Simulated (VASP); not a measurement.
# Molecules on wurtzite GaN(10-10), part 2 of 3

Do small molecules bind whole or split on this face, and how strongly? Model: wurtzite GaN(10-10), 2 x 1, four double layers.

VASP 6.6.1, plane waves and PAW; the level of theory is named at each step.

So far: Set-up; Relax the state, PBE; Potential of the state, PBE.

## 4. Relax the state, PBE

State “CH3OH, split”: the free atoms relax, with the lowest layers held.

This step took 2 runs, an earlier one stopped by its limit of time or steps; the last is shown.

Level: PBE with D3(BJ); plane waves and PAW (Ga_d, N, O, H, C).

System, named by how it was started: CH3OH split on wurtzite GaN(10-10), 2 x 1, four double layers. The cell holds 38 atoms: 16 Ga, 16 N, 1 O, 4 H and 1 C. Cell: a = 6.429 Å, b = 5.226 Å, c = 27.006 Å, α = 90.0°, β = 90.0°, γ = 90.0°. It derives from GaN. Vacuum lies along c.

INCAR reads:

```
SYSTEM = Ga16H4CN16O
PREC = Normal
ENCUT = 400
EDIFF = 1E-05
NELM = 120
ISMEAR = 0
SIGMA = 0.05
LREAL = Auto
ALGO = Fast
GGA = PE
IVDW = 12
NBANDS = 180
LASPH = .TRUE.
LORBIT = 11
LWAVE = .FALSE.
LCHARG = .FALSE.
NCORE = 4
IBRION = 2
NSW = 90
ISIF = 2
EDIFFG = -0.04
POTIM = 0.25
MAXMIX = 40
IDIPOL = 3
LDIPOL = .TRUE.
DIPOL = 0.5 0.5 0.472
ISYM = 0
```

POSCAR reads:

```
Ga16H4CN16O
1.0
    6.4290240000      0.0000000000      0.0000000000
    0.0000000000      5.2264800000      0.0000000000
    0.0000000000      0.0000000000     27.0059212310
Ga N O H C
16 16 1 4 1
Selective dynamics
Direct
    0.0000000000      0.0000000000      0.2935633860  F F F
    0.0034284191      0.0228960897      0.4978588937  T T T
    0.5000000000      0.0000000000      0.2935633860  F F F
    0.4993906211      0.0233482539      0.4977542813  T T T
    0.2504245707      0.0169027734      0.3960505800  T T T
    0.2509946365      0.0246651094      0.6021890956  T T T
    0.7505913561      0.0164966231      0.3963774954  T T T
    0.7518680859      0.0508923390      0.5904174474  T T T
    0.0000175358      0.5187986127      0.3624698738  T T T
    0.9952510262      0.5226396629      0.5684533484  T T T
    0.5007926774      0.5188138729      0.3624865913  T T T
    0.5076115135      0.5238685429      0.5682885235  T T T
    0.2500000000      0.5000000000      0.2592024150  F F F
    0.2510198045      0.5199326715      0.4643300787  T T T
    0.7500000000      0.5000000000      0.2592024150  F F F
    0.7510325253      0.5194994069      0.4649658777  T T T
    0.0000000000      0.3770000000      0.2935633860  F F F
    0.0029825043      0.3986470708      0.4983968701  T T T
    0.5000000000      0.3770000000      0.2935633860  F F F
    0.4991356185      0.3989085103      0.4983006493  T T T
    0.2504120794      0.3931065021      0.3954202349  T T T
    0.2519418454      0.3984998001      0.5994249612  T T T
    0.7505006171      0.3931226658      0.3958893458  T T T
    0.7512058904      0.3990405793      0.6000200832  T T T
    0.0003772813      0.8914408191      0.3637147420  T T T
    0.0045489881      0.8977835186      0.5674125468  T T T
    0.5005690922      0.8914895874      0.3637496015  T T T
    0.4995820377      0.8987998513      0.5670488089  T T T
    0.2500000000      0.8770000000      0.2592024150  F F F
    0.2511650722      0.8961397085      0.4647327907  T T T
    0.7500000000      0.8770000000      0.2592024150  F F F
    0.7514816238      0.8966949967      0.4652406920  T T T
    0.2484275265      0.8898145259      0.6649430908  T T T
    0.2513655059      0.4757628732      0.6345939330  T T T
    0.2732800017      0.0470678633      0.7352080702  T T T
    0.5034576097      0.8926429997      0.7130762023  T T T
    0.4329638969      0.2004765748      0.6904961873  T T T
    0.3696541754      0.0131779298      0.7021494493  T T T
```

KPOINTS reads:

```
Automatic mesh
0
Monkhorst-Pack
2 2 1
0 0 0
```

Potentials, in the order of the species: Ga_d, N, O, H and C (PBE family, release 64).

Started as:

```
mpirun -np 4 vasp_std
```

What it wrote:

```text
[banner, memory and clock lines left out]
running    4 mpi-ranks, on    1 nodes
[...]
LDA part: xc-table for (Slater+PW92), standard interpolation
 POSCAR, INCAR and KPOINTS ok, starting setup
[...]
entering main loop
       N       E                     dE             d eps       ncg     rms          rms(c)
DAV:   1     0.415849044007E+04    0.41585E+04   -0.11170E+05   744   0.198E+03
DAV:   2     0.728902289924E+03   -0.34296E+04   -0.33242E+04   832   0.575E+02
DAV:   3    -0.126719381843E+03   -0.85562E+03   -0.81605E+03   920   0.235E+02
DAV:   4    -0.248933021609E+03   -0.12221E+03   -0.12023E+03   936   0.861E+01
[...]
RMM:  22    -0.219548632591E+03   -0.55590E-04   -0.26272E-05   472   0.665E-03    0.766E-04
RMM:  23    -0.219548642939E+03   -0.10348E-04   -0.10342E-05   423   0.530E-03    0.459E-04
RMM:  24    -0.219548648938E+03   -0.59997E-05   -0.72758E-06   314   0.392E-03
   1 F= -.22635857E+03 E0= -.22635857E+03  d E =-.226359E+03
[... from here on, the cycles between the ionic steps are left out ...]
   2 F= -.22635926E+03 E0= -.22635926E+03  d E =-.690332E-03
   3 F= -.22635927E+03 E0= -.22635927E+03  d E =-.694742E-03
   4 F= -.22635970E+03 E0= -.22635970E+03  d E =-.435528E-03
 trial-energy change:   -0.000436  1 .order   -0.000436   -0.000654   -0.000217
 step:   1.4863(harm=  1.4863)  dis= 0.00208  next Energy=  -226.359756 (dE=-0.489E-03)
 reached required accuracy - stopping structural energy minimisation
```

The job ended after 84 s (4 MPI ranks of Intel Xeon Platinum 8559C (Emerald Rapids), shared host; peak memory 1 GiB; 5.5 min of CPU time).

From OUTCAR (step 4):

```text
 Edisp (eV)   -6.81000

 Edisp (eV)   -6.80993

  Total     -11.97067   -17.80552   -11.86555     0.16459    -3.69997    -0.26471
  in kB     -21.13565   -31.43778   -20.95005     0.29060    -6.53274    -0.46739
  external pressure =      -24.51 kB  Pullay stress =        0.00 kB

 POSITION                                       TOTAL-FORCE (eV/Angst)
 -----------------------------------------------------------------------------------
      0.00000      0.00000      7.92795        -0.006554     -1.012594     -1.289346
      0.02252      0.11891     13.44433        -0.003829      0.000086      0.021896
      3.21451      0.00000      7.92795         0.015157     -1.013621     -1.284340
      3.21022      0.12111     13.44125         0.006211      0.000172      0.031405
      1.61024      0.08836     10.69587         0.001719     -0.005865     -0.004165
      1.61305      0.12642     16.26209        -0.001426     -0.004432      0.003550
      4.82567      0.08596     10.70623         0.001789     -0.002496      0.013470
      4.83436      0.26580     15.94601        -0.004080      0.012050      0.022974
      0.00070      2.71109      9.78941        -0.001507     -0.001260     -0.001347
      6.39901      2.73171     15.34966        -0.011148     -0.016256      0.019695
      3.21916      2.71108      9.78983         0.002611     -0.000890     -0.001168
      3.26349      2.73742     15.34545         0.004287     -0.013730      0.017953
      1.60726      2.61324      7.00000         0.000842      1.980243      1.552127
      1.61347      2.71764     12.53972         0.002512     -0.006266      0.013729
[...]
-----------------------------------------------------------------------------------
    total drift:                               -0.016331      0.025171      0.032892

  FREE ENERGIE OF THE ION-ELECTRON SYSTEM (eV)
  ---------------------------------------------------
  free  energy   TOTEN  =      -226.3597024445 eV

  energy  without entropy=     -226.3597024445  energy(sigma->0) =     -226.35970244

[... 1 part as in an earlier step ...]

[... 3 further parts left out ...]
[key lines of the parts left out:]
E-fermi :  -0.5969
```

Numbers from this step:

| Property | Result |
| --- | --- |
| energy(sigma→0) of the program | -226.3597 eV |
| ionic steps | 4 |

## 5. Potential of the state, PBE

State “CH3OH, split”: a tighter run that also writes the potential.

Level: PBE with D3(BJ); plane waves and PAW (Ga_d, N, O, H, C).

INCAR reads:

```
SYSTEM = Ga16H4CN16O
PREC = Normal
ENCUT = 400
EDIFF = 1E-06
NELM = 120
ISMEAR = 0
SIGMA = 0.05
LREAL = Auto
ALGO = Fast
GGA = PE
IVDW = 12
NBANDS = 180
LASPH = .TRUE.
LORBIT = 11
LWAVE = .FALSE.
LCHARG = .TRUE.
NCORE = 4
IDIPOL = 3
LDIPOL = .TRUE.
DIPOL = 0.5 0.5 0.471
LVHAR = .TRUE.
LVACPOTAV = .TRUE.
NEDOS = 1500
```

POSCAR reads:

```
Ga16H4CN16O
1.0
    6.4290240000      0.0000000000      0.0000000000
    0.0000000000      5.2264800000      0.0000000000
    0.0000000000      0.0000000000     27.0059212310
Ga N O H C
16 16 1 4 1
Selective dynamics
Direct
    0.0000000000      0.0000000000      0.2935633860  F F F
    0.0035030992      0.0227518454      0.4978291275  T T T
    0.5000000000      0.0000000000      0.2935633860  F F F
    0.4993319990      0.0231729037      0.4977147391  T T T
    0.2504646145      0.0169055901      0.3960565786  T T T
    0.2509007623      0.0241878019      0.6021677461  T T T
    0.7506075690      0.0164473765      0.3964401678  T T T
    0.7519587824      0.0508570426      0.5904636194  T T T
    0.0001095588      0.5187211662      0.3624914236  T T T
    0.9953320380      0.5226677003      0.5683811047  T T T
    0.5007224089      0.5187200453      0.3625066198  T T T
    0.5076180761      0.5237598430      0.5682254080  T T T
    0.2500000000      0.5000000000      0.2592024150  F F F
    0.2509666071      0.5199747862      0.4643322864  T T T
    0.7500000000      0.5000000000      0.2592024150  F F F
    0.7510741375      0.5194697474      0.4649268491  T T T
    0.0000000000      0.3770000000      0.2935633860  F F F
    0.0028407496      0.3986823133      0.4984256101  T T T
    0.5000000000      0.3770000000      0.2935633860  F F F
    0.4992829773      0.3989811463      0.4983297844  T T T
    0.2504235393      0.3931299044      0.3954370670  T T T
    0.2518959986      0.3985321940      0.5994452685  T T T
    0.7504948015      0.3931641339      0.3958867754  T T T
    0.7511475067      0.3990618688      0.6000944943  T T T
    0.0002664140      0.8913922134      0.3637234516  T T T
    0.0042454693      0.8976159743      0.5674542991  T T T
    0.5007229270      0.8914367434      0.3637557869  T T T
    0.4998161644      0.8986732289      0.5671328727  T T T
    0.2500000000      0.8770000000      0.2592024150  F F F
    0.2512041465      0.8961734679      0.4647543736  T T T
    0.7500000000      0.8770000000      0.2592024150  F F F
    0.7514760100      0.8966539588      0.4653023503  T T T
    0.2482220461      0.8899879863      0.6649665636  T T T
    0.2513515288      0.4757670805      0.6347096929  T T T
    0.2732433692      0.0468472714      0.7353071387  T T T
    0.5033740815      0.8922815188      0.7130767499  T T T
    0.4329474034      0.2005647730      0.6904520097  T T T
    0.3697126041      0.0128001538      0.7021667805  T T T
```

KPOINTS is that of step 4.

Started as:

```
mpirun -np 4 vasp_std
```

What it wrote:

```text
[... set-up lines as in an earlier step ...]
 entering main loop
       N       E                     dE             d eps       ncg     rms          rms(c)
DAV:   1     0.417211684678E+04    0.41721E+04   -0.11217E+05   736   0.198E+03
DAV:   2     0.751210653754E+03   -0.34209E+04   -0.33067E+04   816   0.571E+02
DAV:   3    -0.118652179943E+03   -0.86986E+03   -0.83096E+03   912   0.235E+02
DAV:   4    -0.251951120232E+03   -0.13330E+03   -0.13166E+03   976   0.871E+01
[...]
RMM:  24    -0.219549775295E+03   -0.70032E-05   -0.44854E-06   611   0.258E-03    0.372E-04
RMM:  25    -0.219549776524E+03   -0.12292E-05   -0.18691E-06   581   0.203E-03    0.252E-04
RMM:  26    -0.219549777031E+03   -0.50654E-06   -0.11090E-06   495   0.139E-03
 [... a notice as in an earlier step ...]

   1 F= -.22635971E+03 E0= -.22635971E+03  d E =-.104957E-10
```

The job ended after 64 s (4 MPI ranks; peak memory 0.94 GiB; 4.2 min of CPU time).

Parts of OUTCAR (step 5):

```text
 Edisp (eV)   -6.80993

  Total     -11.98322   -17.81598   -11.86742     0.16542    -3.69842    -0.26602
  in kB     -21.15781   -31.45625   -20.95335     0.29207    -6.53001    -0.46969
  external pressure =      -24.52 kB  Pullay stress =        0.00 kB

 POSITION                                       TOTAL-FORCE (eV/Angst)
 -----------------------------------------------------------------------------------
      0.00000      0.00000      7.92795        -0.006609     -1.012049     -1.289478
      0.02252      0.11891     13.44433        -0.002552     -0.002168      0.021182
      3.21451      0.00000      7.92795         0.015056     -1.013103     -1.284478
      3.21022      0.12111     13.44125         0.005246     -0.002630      0.030155
      1.61024      0.08836     10.69587         0.002589     -0.005655     -0.003758
      1.61305      0.12642     16.26209        -0.003155     -0.011288      0.003136
      4.82567      0.08596     10.70623         0.002060     -0.003066      0.019642
      4.83436      0.26580     15.94601        -0.002233      0.013299      0.028832
      0.00070      2.71109      9.78941         0.000463     -0.002184      0.000796
      6.39901      2.73171     15.34966        -0.010067     -0.015846      0.015746
      3.21916      2.71108      9.78983         0.001034     -0.002143      0.000816
      3.26349      2.73742     15.34545         0.004544     -0.015378      0.014682
      1.60726      2.61324      7.00000         0.000792      1.980755      1.552182
      1.61347      2.71764     12.53972         0.001369     -0.005512      0.015183
[...]
-----------------------------------------------------------------------------------
    total drift:                               -0.013741      0.005355      0.028332

  FREE ENERGIE OF THE ION-ELECTRON SYSTEM (eV)
  ---------------------------------------------------
  free  energy   TOTEN  =      -226.3597100043 eV

  energy  without entropy=     -226.3597100043  energy(sigma->0) =     -226.35971000

[... 2 parts as in an earlier step ...]

[... 1 further part left out ...]
[key lines of the parts left out:]
E-fermi :  -0.6633
```

Numbers from this step:

| Quantity | Value |
| --- | --- |
| energy(sigma→0) of the program | -226.3597 eV |

## 6. Free molecule: CH3OH, PBE

Each gas relaxes alone in a box.

Level: PBE with D3(BJ); plane waves and PAW (C, O, H).

System, named by how it was started: H4CO (CH3OH). The cell holds 6 atoms: 1 C, 1 O and 4 H. Its edges and angles: a = 12.000 Å, b = 13.500 Å, c = 13.000 Å, α = 90.0°, β = 90.0°, γ = 90.0°. Vacuum lies along a, b and c.

INCAR reads:

```
SYSTEM = H4CO
PREC = Normal
ENCUT = 400
EDIFF = 1E-05
NELM = 120
ISMEAR = 0
SIGMA = 0.01
LREAL = Auto
ALGO = Normal
GGA = PE
IVDW = 12
NBANDS = 13
LASPH = .TRUE.
LORBIT = 11
LWAVE = .FALSE.
LCHARG = .FALSE.
NCORE = 3
IBRION = 2
NSW = 60
ISIF = 2
EDIFFG = -0.03
POTIM = 0.4
MAXMIX = 40
ISYM = 0
```

POSCAR reads:

```
H4CO
1.0
   12.0000000000      0.0000000000      0.0000000000
    0.0000000000     13.5000000000      0.0000000000
    0.0000000000      0.0000000000     13.0000000000
C O H
1 1 4
Direct
    0.5050125000      0.5480333300      0.5000000000
    0.5050125000      0.4426259300      0.5000000000
    0.4178541700      0.5706555600      0.5000000000
    0.5821458300      0.4211518500      0.5000000000
    0.5453625000      0.5788481500      0.5686000000
    0.5453625000      0.5788481500      0.4314000000
```

KPOINTS reads:

```
Automatic mesh
0
Gamma
1 1 1
0 0 0
```

Potentials, in the order of the species: C, O and H (PBE family, release 64).

Started as:

```
mpirun -np 3 vasp_gam
```

What it wrote:

```text
[banner, memory and clock lines left out]
running    3 mpi-ranks, on    1 nodes
[...]
|                                                                             |
|               ----> ADVICE to this user running VASP <----                  |
|                                                                             |
|     You have a (more or less) 'small supercell' and for smaller cells       |
|     it is recommended to use the reciprocal-space projection scheme!        |
|     The real-space optimization is not efficient for small cells and it     |
|     is also less accurate ...                                               |
|     Therefore, set LREAL=.FALSE. in the INCAR file.                         |
|                                                                             |

 LDA part: xc-table for (Slater+PW92), standard interpolation
 POSCAR, INCAR and KPOINTS ok, starting setup
[...]
entering main loop
       N       E                     dE             d eps       ncg     rms          rms(c)
[...]
DAV:   3    -0.327805911273E+02   -0.13355E+02   -0.13327E+02    36   0.554E+01
DAV:   4    -0.336066744007E+02   -0.82608E+00   -0.82262E+00    36   0.130E+01
[...]
DAV:  20    -0.302304234425E+02   -0.18625E-04   -0.42858E-07    36   0.422E-03    0.790E-04
DAV:  21    -0.302304356097E+02   -0.12167E-04   -0.26881E-07    26   0.280E-03    0.493E-04
DAV:  22    -0.302304384153E+02   -0.28056E-05   -0.96623E-08    36   0.204E-03
   1 F= -.30282226E+02 E0= -.30282226E+02  d E =-.302822E+02
[... from here on, the cycles between the ionic steps are left out ...]
   2 F= -.30286610E+02 E0= -.30286610E+02  d E =-.438432E-02
   3 F= -.30286748E+02 E0= -.30286748E+02  d E =-.452166E-02
   4 F= -.30287239E+02 E0= -.30287239E+02  d E =-.491420E-03
   5 F= -.30287255E+02 E0= -.30287255E+02  d E =-.507306E-03
   6 F= -.30287420E+02 E0= -.30287420E+02  d E =-.165193E-03
   7 F= -.30287476E+02 E0= -.30287476E+02  d E =-.220905E-03
   8 F= -.30287518E+02 E0= -.30287518E+02  d E =-.419263E-04
   9 F= -.30287534E+02 E0= -.30287534E+02  d E =-.586628E-04
  10 F= -.30287537E+02 E0= -.30287537E+02  d E =-.250623E-05
 trial-energy change:   -0.000003  1 .order   -0.000055   -0.000076   -0.000033
 step:   1.0867(harm=  1.0867)  dis= 0.00145  next Energy=   -30.287602 (dE=-0.676E-04)
 reached required accuracy - stopping structural energy minimisation
```

Wall time 38 s (3 MPI ranks); peak memory 0.93 GiB; 1.8 min of CPU time.

OUTCAR, selected parts (step 6):

```text
 Edisp (eV)   -0.05170

 Edisp (eV)   -0.05170

  Total      -1.04739    -0.83444    -1.13092    -0.01947    -0.00000    -0.00000
  in kB      -0.79682    -0.63482    -0.86037    -0.01481    -0.00000    -0.00000
  external pressure =       -0.76 kB  Pullay stress =        0.00 kB

 POSITION                                       TOTAL-FORCE (eV/Angst)
 -----------------------------------------------------------------------------------
      6.05865      7.40077      6.50000        -0.011419      0.013862      0.000001
      6.06535      5.97077      6.50000        -0.008617     -0.012248     -0.000003
      5.00504      7.71105      6.50000         0.016080     -0.012290      0.000001
      6.99007      5.67132      6.50000         0.005035     -0.010204      0.000001
      6.54494      7.81915      7.39884        -0.000540      0.010436      0.003754
      6.54494      7.81915      5.60116        -0.000539      0.010444     -0.003753
 -----------------------------------------------------------------------------------
    total drift:                               -0.000849      0.004925     -0.000005

  FREE ENERGIE OF THE ION-ELECTRON SYSTEM (eV)
  ---------------------------------------------------
  free  energy   TOTEN  =       -30.2875369729 eV

  energy  without entropy=      -30.2875369729  energy(sigma->0) =      -30.28753697

[... 1 part as in an earlier step ...]

[... 3 further parts left out ...]
[key lines of the parts left out:]
E-fermi :  -6.1429
```

This run gave:

* energy(sigma→0) of the program: -30.2875 eV
* ionic steps: 10

[end of part 2 of 3]

[Lines on the potential files, build, host, timing and source positions are cut from VASP's logs without a mark.]

[Logs are printed without paths, hosts, clocks, repeated set-up lines and the standing remarks that a program may print on its own settings, such as how far it seeks lower states.]

[Hosts, paths, dates, database ids (printed as entryN), source tags and the programs' standing remarks are cut or masked in the printed files.]

[In band tables of VASP the shares of atoms and orbitals are scaled to a sum of 1 inside the atoms' spheres.]
